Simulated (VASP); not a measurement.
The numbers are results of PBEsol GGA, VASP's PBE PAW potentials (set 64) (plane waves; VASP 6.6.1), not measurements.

A VASP calculation is set up with these files.

File POSCAR:
```
MgSe
1.0
  0.0000000000   2.6658327173   2.6658327173
  2.6658327173   0.0000000000   2.6658327173
  2.6658327173   2.6658327173   0.0000000000
Mg Se
1 1
Cartesian
  0.0000000000   0.0000000000   0.0000000000
  1.3329163586   1.3329163586   1.3329163586
```

**INCAR**
```
! general
SYSTEM  = MgSe
PREC    = Accurate
ENCUT   = 500
LREAL   = .FALSE.
LASPH   = .TRUE.   ! aspherical one-centre terms

! electronic loop
EDIFF   = 1E-6
NELM    = 100   ! most electronic steps
ALGO    = Normal   ! blocked Davidson
LMAXMIX = 4   ! l cut-off of mixed one-centre charges

! smearing
ISMEAR  = 0   ! Gaussian
SIGMA   = 0.05

! functional
GGA     = PS   ! PBEsol

! ions
IBRION  = 2
NSW     = 40   ! most ionic steps
ISIF    = 3   ! ions, shape and volume
EDIFFG  = -0.02   ! ionic stop
PSTRESS = 450   ! kbar

! output
LWAVE   = .FALSE.
LCHARG  = .FALSE.
```

### KPOINTS
```
kpoints
0
G
  9 9 9
0 0 0
```

POTCAR, in this order: Mg Se (PBE.64 set). Program: vasp_std.

Energy and stress use the plane-wave basis of the starting cell.

Q: Estimate the energy per atom (σ→0), volume per atom.

A: 
```yaml
energy per atom (σ→0): -3.136 eV/atom
volume_per_atom: 17.41 Å³/atom
```

File OSZICAR:
```
...
DAV:   7    -0.631753781331E+01    0.52937E-06   -0.67093E-06   680   0.170E-02
   3 F= 0.35091904E+01 E0= 0.35091904E+01  d E =-.153043E+00
       N       E                     dE             d eps       ncg     rms          rms(c)
DAV:   1    -0.627219609636E+01    0.45342E-01   -0.11100E-02   576   0.671E-01    0.129E-01
DAV:   2    -0.627177000206E+01    0.42609E-03   -0.84709E-04   592   0.170E-01    0.465E-02
DAV:   3    -0.627168497621E+01    0.85026E-04   -0.39270E-04   608   0.107E-01    0.330E-02
DAV:   4    -0.627168486576E+01    0.11044E-06   -0.21848E-06   688   0.132E-02
   4 F= 0.35085577E+01 E0= 0.35085577E+01  d E =-.153675E+00
```

The structure was generated: MgSe was put into the zinc blende type (F-43m), which need not be its known phase. This run relaxes it under an external pressure of 45 GPa. Symmetry was kept, so distortions that lower it aren't found.
